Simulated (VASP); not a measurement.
Output of a VASP run:

### OUTCAR
```
 ion  position               nearest neighbor table
   1  0.250  0.250  0.250-   3 2.92   3 2.92   3 2.92   3 2.92   2 3.37   2 3.37   2 3.37   2 3.37
                             2 3.37   2 3.37
   2  0.750  0.750  0.750-   3 2.92   3 2.92   3 2.92   3 2.92   1 3.37   1 3.37   1 3.37   1 3.37
                             1 3.37   1 3.37
   3  0.000  0.000  0.000-   2 2.92   2 2.92   2 2.92   1 2.92   1 2.92   1 2.92   2 2.92   1 2.92
  LATTYP: Found a face centered cubic cell.
 ALAT       =     6.7458097732
 Subroutine PRICEL returns:
 Original cell was already a primitive cell.
 Subroutine GETGRP returns: Found 48 space group operations
The static configuration has the point symmetry O_h .
The dynamic configuration has the point symmetry O_h .
The overall configuration has the point symmetry O_h .
 Subroutine INISYM returns: Found 48 space group operations
 Subroutine IBZKPT returns following result:
 Found     10 irreducible k-points:

 Following reciprocal coordinates:
            Coordinates               Weight
  0.000000  0.000000  0.000000      1.000000
  0.200000  0.000000  0.000000      8.000000
  0.400000  0.000000  0.000000      8.000000
  0.200000  0.200000  0.000000      6.000000
  0.400000  0.200000  0.000000     24.000000
 -0.400000  0.200000  0.000000     24.000000
 -0.200000  0.200000  0.000000     12.000000
  0.400000  0.400000  0.000000      6.000000
 -0.400000  0.400000  0.000000     12.000000
 -0.400000  0.400000  0.200000     24.000000
   k-points           NKPTS =     10   k-points in BZ     NKDIM =     10   number of bands    NBANDS=     26
   number of dos      NEDOS =    301   number of ions     NIONS =      3
   total plane-waves  NPLWV =  32768
   dimension x,y,z NGX =    32 NGY =   32 NGZ =   32
   dimension x,y,z NGXF=    64 NGYF=   64 NGZF=   64
   ions per type =               2   1
   PREC   = accura    normal or accurate (medium, high low for compatibility)
   ISTART =      0    job   : 0-new  1-cont  2-samecut
   ICHARG =      2    charge: 1-file 2-atom 10-const
   ISPIN  =      1    spin polarized calculation?
   LNONCOLLINEAR =      T non collinear calculations
   LSORBIT =      T    spin-orbit coupling
   INIWAV =      1    electr: 0-lowe 1-rand  2-diag
   ENCUT  =  400.0 eV  29.40 Ry    5.42 a.u.   7.78  7.78  7.78*2*pi/ulx,y,z
   NELM   =    100;   NELMIN=  2; NELMDL= -5     # of ELM steps
   EDIFF  = 0.1E-05   stopping-criterion for ELM
   LREAL  =      F    real-space projection
   NLSPLINE    = F    spline interpolate recip. space projectors
   LMAXMIX     =    4 max onsite mixed and CHGCAR
   VOSKOWN=      0    Vosko Wilk Nusair interpolation
   EDIFFG = 0.1E-04   stopping-criterion for IOM
   NSW    =      0    number of steps for IOM
   NBLOCK =      1;   KBLOCK =      1    inner block; outer block
   IBRION =     -1    ionic relax: 0-MD 1-quasi-New 2-CG
   NFREE  =      0    steps in history (QN), initial steepest desc. (CG)
   ISIF   =      2    stress and relaxation
   ISYM   =      2    0-nonsym 1-usesym 2-fastsym
   TEIN   =    0.0    initial temperature
   TEBEG  =    0.0;   TEEND  =   0.0 temperature during run
   SMASS  =  -3.00    Nose mass-parameter (am)
   PSTRESS=    0.0 pullay stress
   NELECT =      18.0000    total number of electrons
   EFERMI =   0.00;   METHOD = LEGACY
   ISMEAR =     0;   SIGMA  =   0.05  broadening in eV -4-tet -1-fermi 0-gaus
   IALGO  =     38    algorithm
   LDIAG  =      T    sub-space diagonalisation (order eigenvalues)
   IMIX   =      4    mixing-type and parameters
     AMIX     =   0.40;   BMIX     =  1.00
     AMIX_MAG =   1.60;   BMIX_MAG =  1.00
     AMIN     =   0.10
   METAGGA = R2SCAN    functional components
   VOSKOWN =     0    Vosko Wilk Nusair interpolation
   LHFCALC =     F    Hartree Fock is set to
   LHFONE  =     F    Hartree Fock one center treatment
   AEXX    =    0.0000 exact exchange contribution
   IVDW    =     0    specifies the selected vdW correction
   LEPSILON=     F    determine dielectric tensor
   LRPA    =     F    only Hartree local field effects (RPA)
  energy-cutoff  :      400.00
  volume of cell :       76.74
...
```

**OSZICAR**
```
       N       E                     dE             d eps       ncg     rms          rms(c)
DAV:   1     0.904038388053E+02    0.90404E+02   -0.74609E+03   524   0.127E+03
DAV:   2    -0.232396383332E+02   -0.11364E+03   -0.11058E+03   536   0.330E+02
DAV:   3    -0.358323201601E+02   -0.12593E+02   -0.12439E+02   626   0.120E+02
DAV:   4    -0.362817600434E+02   -0.44944E+00   -0.44886E+00   588   0.256E+01
DAV:   5    -0.363009697253E+02   -0.19210E-01   -0.19209E-01   816   0.466E+00    0.482E+00
DAV:   6    -0.339082271817E+02    0.23927E+01   -0.98789E-01   556   0.143E+01    0.236E+00
DAV:   7    -0.332342791953E+02    0.67395E+00   -0.55402E-01   612   0.746E+00    0.132E+00
DAV:   8    -0.338103422994E+02   -0.57606E+00   -0.28902E-01   558   0.561E+00    0.665E-01
DAV:   9    -0.338189223357E+02   -0.85800E-02   -0.26053E-02   626   0.240E+00    0.191E-01
DAV:  10    -0.338224427801E+02   -0.35204E-02   -0.22225E-03   602   0.460E-01    0.150E-01
DAV:  11    -0.338218913205E+02    0.55146E-03   -0.16690E-03   540   0.476E-01    0.444E-02
DAV:  12    -0.338223490343E+02   -0.45771E-03   -0.19253E-03   546   0.583E-01    0.389E-02
DAV:  13    -0.338220946125E+02    0.25442E-03   -0.16013E-04   544   0.131E-01    0.271E-02
DAV:  14    -0.338221607613E+02   -0.66149E-04   -0.12345E-05   604   0.362E-02    0.178E-02
DAV:  15    -0.338223719786E+02   -0.21122E-03   -0.86083E-05   534   0.121E-01    0.423E-03
DAV:  16    -0.338223867493E+02   -0.14771E-04   -0.13483E-05   480   0.339E-02    0.968E-04
DAV:  17    -0.338223869465E+02   -0.19727E-06   -0.53775E-07   466   0.795E-03
   1 F= -.33822387E+02 E0= -.33822307E+02  d E =-.159443E-03  mag=     0.0000    -0.0000     0.0000
       N       E                     dE             ncg
       N       E                     dE             ncg
       N       E                     dE             ncg
       N       E                     dE             ncg
       N       E                     dE             ncg
```

**OUTCAR**
```
------------------------ aborting loop because EDIFF is reached ----------------------------------------
  FORCE on cell =-STRESS in cart. coord.  units (eV):
  Direction    XX          YY          ZZ          XY          YZ          ZX
  --------------------------------------------------------------------------------------
  Total        0.0098514      0.0098514      0.0098514     -0.0000000      0.0000000     -0.0000000
  in kB        0.2056682      0.2056682      0.2056682     -0.0000000      0.0000000     -0.0000000
  external PRESSURE =       0.2056682 kB  Pullay stress =       0.0000000 kB
  volume of cell :       76.74
      direct lattice vectors                 reciprocal lattice vectors
     0.000000000  3.372904887  3.372904887    -0.148240172  0.148240172  0.148240172
     3.372904887  0.000000000  3.372904887     0.148240172 -0.148240172  0.148240172
     3.372904887  3.372904887  0.000000000     0.148240172  0.148240172 -0.148240172
 POSITION                                       TOTAL-FORCE (eV/Angst)
 -----------------------------------------------------------------------------------
      1.68645      1.68645      1.68645        -0.000000     -0.000000     -0.000000
      5.05936      5.05936      5.05936        -0.000000      0.000000      0.000000
      0.00000      0.00000      0.00000         0.000000      0.000000     -0.000000
 -----------------------------------------------------------------------------------
    total drift:                                0.000000     -0.000000     -0.000000
  FREE ENERGIE OF THE ION-ELECTRON SYSTEM (eV)
  ---------------------------------------------------
  free  energy   TOTEN  =       -33.8223869465 eV

  energy  without entropy=      -33.8222275036  energy(sigma->0) =      -33.82230723

 Ion:    1  E_soc:     -0.0000809

 Ion:    2  E_soc:     -0.0000809

 Ion:    3  E_soc:     -0.1074975
```
(Selected blocks of OUTCAR.)

POSCAR:
```
Mg2Sn
1
    0.0000000000     3.3729048866     3.3729048866
    3.3729048866     0.0000000000     3.3729048866
    3.3729048866     3.3729048866     0.0000000000
Mg Sn
2 1
Direct
  0.2500000000   0.2500000000   0.2500000000
  0.7500000000   0.7500000000   0.7500000000
  0.0000000000   0.0000000000   0.0000000000
```

### Question
Reconstruct the remaining input files.

### Answer
Several could match; the one computed here: the input of the run itself, r2SCAN meta-GGA with spin-orbit coupling, plane waves, VASP's PBE PAW potentials (set 64).

File KPOINTS_OPT:
```
k-points along high-symmetry lines
8
Line-mode
Reciprocal
  0.000000   0.000000   0.000000 ! GAMMA
  0.500000   0.000000   0.500000 ! X

  0.500000   0.000000   0.500000 ! X
  0.625000   0.250000   0.625000 ! U

  0.375000   0.375000   0.750000 ! K
  0.000000   0.000000   0.000000 ! GAMMA

  0.000000   0.000000   0.000000 ! GAMMA
  0.500000   0.500000   0.500000 ! L

  0.500000   0.500000   0.500000 ! L
  0.500000   0.250000   0.750000 ! W

  0.500000   0.250000   0.750000 ! W
  0.500000   0.000000   0.500000 ! X
```

KPOINTS:
```
Automatic mesh
0
Gamma
5 5 5
0 0 0
```

### INCAR
```
ALGO  =  Normal
EDIFF  =  1E-6
ENCUT  =  400
GGA_COMPAT  =  F
ISMEAR  =  0
LASPH  =  T
LCHARG  =  F
LMAXMIX  =  4
LMIXTAU  =  T
LREAL  =  F
LSORBIT  =  T
LWAVE  =  F
MAGMOM  =  0 0 0 0 0 0 0 0 0
METAGGA  =  R2SCAN
NELM  =  100
PREC  =  Accurate
SIGMA  =  0.05
SYSTEM  =  Mg2Sn
```

POTCAR, in this order: Mg Sn_d (PBE.64 set). Program: vasp_ncl.

The compound is Mg2Sn in the antifluorite structure. It was relaxed first.
